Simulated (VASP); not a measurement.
# Si (a cell with a defect) in VASP: further runs, part 2 of 2

VASP 6.6.1.

## Step 4: Single point, PBE

Input file INCAR:

```
SYSTEM = Si
PREC = Accurate
ENCUT = 520
EDIFF = 1E-6
ISMEAR = 0
SIGMA = 0.02
LREAL = Auto
LASPH = .True.
NELM = 100
ALGO = Normal
ISIF = 2
LWAVE = .False.
LCHARG = .False.
GGA = PE
NBANDS = 48
```

Input file KPOINTS:

```
regular mesh
0
Gamma
  2 2 2
  0 0 0
```

Input file POSCAR:

```
Si
1.0
    0.0000000000      5.4300000000      5.4300000000
    5.4300000000      0.0000000000      5.4300000000
    5.4300000000      5.4300000000      0.0000000000
Si
17
Direct
   -0.0058627072      0.0018223757      0.0020962247
    0.1221951197      0.1280485267      0.1279899632
    0.0003539595     -0.0010117864      0.5003793738
    0.1219283610      0.1280141805      0.6220535912
    0.0006019337      0.5003153775     -0.0013507366
    0.1222838858      0.6215378453      0.1280632597
    0.0004244936      0.5002438306      0.5004591160
    0.1249281768      0.6251309392      0.6248895028
    0.5023601289      0.0020297422      0.0024028545
    0.6255443831      0.1239963168      0.1258158379
    0.5019714549      0.0017493554      0.4944180479
    0.6279878453      0.1280324125      0.6222672192
    0.5025405157      0.4925362799      0.0025946593
    0.6282348066      0.6216152855      0.1282191529
    0.4987019337      0.5002934622      0.5006035912
    0.6280471455      0.6214979742      0.6223710866
    0.3755325967      0.8740099448      0.8757773481
```

Potentials or basis: VASP PAW PBE potentials, release 64 (Si).

Started as:

```sh
> cat potpaw_PBE.64/Si/POTCAR > POTCAR
> mpirun -np 1 vasp_std > vasp.out
```

OUTCAR:

```text
SYSTEM = Si
   PREC = Accurate
   ENCUT = 520
   EDIFF = 1E-6
   ISMEAR = 0
   LREAL = Auto
   LASPH = .True.
   NELM = 100
   ISIF = 2
   GGA = PE

 ion  position               nearest neighbor table
   1  0.994  0.002  0.002-  10 2.31   4 2.38   2 2.38   6 2.38  17 2.39
   2  0.122  0.128  0.128-   5 2.33   3 2.34   9 2.38   1 2.38  17 2.75
   3  0.000  0.999  0.500-   4 2.33  12 2.33   2 2.34   8 2.34
   4  0.122  0.128  0.622-   7 2.33   3 2.33  11 2.38   1 2.38  17 2.75
   5  0.001  0.500  0.999-   2 2.33   6 2.33  14 2.34   8 2.34
   6  0.122  0.622  0.128-   5 2.33   7 2.34  13 2.38   1 2.38  17 2.75
   7  0.000  0.500  0.500-   4 2.33  16 2.34   6 2.34   8 2.34
   8  0.125  0.625  0.625-   5 2.34  15 2.34   7 2.34   3 2.34
   9  0.502  0.002  0.002-  10 2.31  12 2.38   2 2.38  14 2.39  17 2.39
  10  0.626  0.124  0.126-  13 2.31   9 2.31   1 2.31  11 2.31
  11  0.502  0.002  0.494-  10 2.31   4 2.38  12 2.38  16 2.38  17 2.39
  12  0.628  0.128  0.622-  15 2.33   3 2.33   9 2.38  11 2.38  17 2.75
  13  0.503  0.493  0.003-  10 2.31  16 2.38   6 2.38  14 2.39  17 2.39
  14  0.628  0.622  0.128-   5 2.34  15 2.34  13 2.39   9 2.39  17 2.74
  15  0.499  0.500  0.501-  12 2.33  16 2.33  14 2.34   8 2.34
  16  0.628  0.621  0.622-  15 2.33   7 2.34  13 2.38  11 2.38  17 2.75
  17  0.376  0.874  0.876-  11 2.39   1 2.39   9 2.39  13 2.39  14 2.74   6 2.75  16 2.75   2 2.75
                            12 2.75   4 2.75

  LATTYP: Found a face centered cubic cell.
 ALAT       =    10.8600000000

  Lattice vectors:

 A1 = (   0.0000000000,   5.4300000000,   5.4300000000)
 A2 = (   5.4300000000,   0.0000000000,   5.4300000000)
 A3 = (   5.4300000000,   5.4300000000,   0.0000000000)

Analysis of symmetry for initial positions (statically):
=====================================================================
 Subroutine PRICEL returns:
 Original cell was already a primitive cell.

 Routine SETGRP: Setting up the symmetry group for a
 face centered cubic supercell.

 Subroutine GETGRP returns: Found  1 space group operations
 (whereof  1 operations were pure point group operations)
 out of a pool of 48 trial point group operations.

The static configuration has the point symmetry C_1 .

Analysis of symmetry for dynamics (positions and initial velocities):
=====================================================================
 Subroutine PRICEL returns:
 Original cell was already a primitive cell.

 Routine SETGRP: Setting up the symmetry group for a
 face centered cubic supercell.

 Subroutine GETGRP returns: Found  1 space group operations
 (whereof  1 operations were pure point group operations)
 out of a pool of 48 trial point group operations.

The dynamic configuration has the point symmetry C_1 .

 Subroutine INISYM returns: Found  1 space group operations
 (whereof  1 operations are pure point group operations),
 and found     1 'primitive' translations

----------------------------------------------------------------------------------------

                                     Primitive cell

  volume of cell :     320.2060

  direct lattice vectors                    reciprocal lattice vectors
     0.000000000  5.430000000  5.430000000    -0.092081031  0.092081031  0.092081031
     5.430000000  0.000000000  5.430000000     0.092081031 -0.092081031  0.092081031
     5.430000000  5.430000000  0.000000000     0.092081031  0.092081031 -0.092081031
[... 78 lines left out ...]
  0.500000  0.000000  0.500000      1.000000
   k-points           NKPTS =      8   k-points in BZ     NKDIM =      8   number of bands    NBANDS=     48
   number of dos      NEDOS =    301   number of ions     NIONS =     17
   total plane-waves  NPLWV = 216000
   dimension x,y,z NGX =    60 NGY =   60 NGZ =   60
   dimension x,y,z NGXF=   120 NGYF=  120 NGZF=  120
   ions per type =              17
   NGX,Y,Z   is equivalent  to a cutoff of  12.99, 12.99, 12.99 a.u.
   NGXF,Y,Z  is equivalent  to a cutoff of  25.98, 25.98, 25.98 a.u.
 SYSTEM =  Si
   PREC   = accura    normal or accurate (medium, high low for compatibility)
   ISTART =      0    job   : 0-new  1-cont  2-samecut
   ICHARG =      2    charge: 1-file 2-atom 10-const
   ISPIN  =      1    spin polarized calculation?
   LNONCOLLINEAR =      F non collinear calculations
   LSORBIT =      F    spin-orbit coupling
   LASPH  =      T    aspherical Exc in radial PAW
   ENCUT  =  520.0 eV  38.22 Ry    6.18 a.u.  14.28 14.28 14.28*2*pi/ulx,y,z
   NELM   =    100;   NELMIN=  2; NELMDL= -5     # of ELM steps
   EDIFF  = 0.1E-05   stopping-criterion for ELM
   LREAL  =      T    real-space projection
   EDIFFG = 0.1E-04   stopping-criterion for IOM
   NSW    =      0    number of steps for IOM
   IBRION =     -1    ionic relax: 0-MD 1-quasi-New 2-CG
   NFREE  =      0    steps in history (QN), initial steepest desc. (CG)
   ISIF   =      2    stress and relaxation
   ISYM   =      2    0-nonsym 1-usesym 2-fastsym
   POTIM  = 0.5000    time-step for ionic-motion
   TEBEG  =    0.0;   TEEND  =   0.0 temperature during run
   PSTRESS=    0.0 pullay stress
   NELECT =      68.0000    total number of electrons
   NUPDOWN=      -1.0000    fix difference up-down
   EMIN   =  10.00;   EMAX   =-10.00  energy-range for DOS
   EFERMI =   0.00;   METHOD = LEGACY
   ISMEAR =     0;   SIGMA  =   0.02  broadening in eV -4-tet -1-fermi 0-gaus
   EFERMI_NEDOS =   21; number of points for ismear=-14 and -15
   IALGO  =     38    algorithm
   IMIX   =      4    mixing-type and parameters
     AMIX     =   0.40;   BMIX     =  1.00
     AMIX_MAG =   1.60;   BMIX_MAG =  1.00
  volume/ion in A,a.u.               =      18.84       127.11
  Fermi-wavevector in a.u.,A,eV,Ry     =   0.976715  1.845724 12.979587  0.953973
  Thomas-Fermi vector in A             =   2.107356
   LORBIT       =      0    0 simple, 1 ext, 2 COOP (PROOUT), +10 PAW based schemes
   GGA     = PE    functional components
   LHFCALC =     F    Hartree Fock is set to
   AEXX    =    0.0000 exact exchange contribution
   IVDW    =     0    specifies the selected vdW correction
   LEPSILON=     F    determine dielectric tensor
   LRPA    =     F    only Hartree local field effects (RPA)
 non-spin polarized calculation
 Gauss-broadening in eV      SIGMA  =   0.02
  energy-cutoff  :      520.00
  volume of cell :      320.21
 maximum number of plane-waves:      8646
 NGX is ok and might be reduce to    60
   NGX = 29   NGY = 29   NGZ = 29

 number of electron      68.0000001 magnetization

 Free energy of the ion-electron system (eV)
  ---------------------------------------------------
  ext. energy  EPLUGINS =         0.00000000
  ---------------------------------------------------
  free energy    TOTEN  =       -87.99007291 eV

  energy without entropy =      -87.98621639  energy(sigma->0) =      -87.98814465

 E-fermi :   6.9198     XC(G=0):  -9.6743

 val. band max:        6.6778436404   @ k =   0.0000   0.0000   0.0000
 cond. band min:       6.9258073287   @ k =   0.5000   0.0000   0.5000
 fundamental gap:      0.2479636882
 Fermi energy:         6.9198069884

 k-point     1 :       0.0000    0.0000    0.0000
  band No.  band energies     occupation
      1      -6.3178      2.00000
      2      -3.7722      2.00000
      3      -3.6286      2.00000
      4      -3.6273      2.00000
      5      -3.6270      2.00000
      6      -2.8073      2.00000
[... 381 lines left out ...]
     45      10.1215      0.00000
     46      10.1275      0.00000
 [bands above 46 left out]

------------------------ aborting loop because EDIFF is reached ----------------------------------------

  FORCE on cell =-STRESS in cart. coord.  units (eV):
  Direction    XX          YY          ZZ          XY          YZ          ZX
  --------------------------------------------------------------------------------------
  -------------------------------------------------------------------------------------
  Total       10.6867947     10.6755802     10.6863380      0.0016400      0.0018764     -0.0080435
  in kB       53.4722628     53.4161502     53.4699777      0.0082058      0.0093887     -0.0402463
  external PRESSURE =      53.4527969 kB  Pullay stress =       0.0000000 kB

 VOLUME and BASIS-vectors are now :
 -----------------------------------------------------------------------------
  energy-cutoff  :      520.00
  volume of cell :      320.21
      direct lattice vectors                 reciprocal lattice vectors
     0.000000000  5.430000000  5.430000000    -0.092081031  0.092081031  0.092081031
     5.430000000  0.000000000  5.430000000     0.092081031 -0.092081031  0.092081031
     5.430000000  5.430000000  0.000000000     0.092081031  0.092081031 -0.092081031

 POSITION                                       TOTAL-FORCE (eV/Angst)
 -----------------------------------------------------------------------------------
      0.02128      5.40955      5.40806         0.003734     -0.000730     -0.006983
      1.39029      1.35851      1.35882        -0.012363      0.003618     -0.006162
      8.14157      2.71898      5.42643        -0.014087      0.007928     -0.012789
      4.07287      4.03982      1.35719        -0.002137      0.020344     -0.001400
      8.13938      5.42593      2.71998        -0.005484     -0.010936      0.008276
      4.07033      1.35939      4.03895         0.005625      0.000962      0.010781
[... 9 lines left out ...]
      6.75421      6.78977      6.78503         0.011393     -0.000226      0.004938
      9.50135      6.79461      6.78502         0.000849      0.000898      0.000334
 -----------------------------------------------------------------------------------
    total drift:                                0.001341     -0.010864      0.003152

  FREE ENERGIE OF THE ION-ELECTRON SYSTEM (eV)
  ---------------------------------------------------
  free  energy   TOTEN  =       -87.9900729052 eV

  energy  without entropy=      -87.9862163866  energy(sigma->0) =      -87.98814465
```

Run time: 7.6 min. Hardware: 1 thread of Intel Xeon 8259CL, shared host; peak memory 0.48 GiB.

What came out:

```yaml
Free_energy: -87.9901 eV
Pressure: 5.3 GPa
Largest_force: 0.021 eV/Å
Band_gap_on_the_k_mesh: zero (bands 34 and 35 overlap by 0.25 eV)
```

Forces on the atoms (eV/Å):
```
Si   0.004 -0.001 -0.007
Si  -0.012  0.004 -0.006
Si  -0.014  0.008 -0.013
Si  -0.002  0.020 -0.001
Si  -0.005 -0.011  0.008
Si   0.006  0.001  0.011
Si   0.012  0.005  0.014
Si   0.000  0.000  0.000
Si  -0.006  0.003 -0.007
Si   0.000 -0.003  0.001
Si  -0.009 -0.002  0.005
Si  -0.006  0.002 -0.014
Si   0.010 -0.004  0.009
Si   0.002 -0.012  0.000
Si   0.009 -0.012 -0.006
Si   0.011  0.000  0.005
Si   0.001  0.001  0.000
```

Caveat: the k points lie up to 0.50 Å⁻¹ apart.
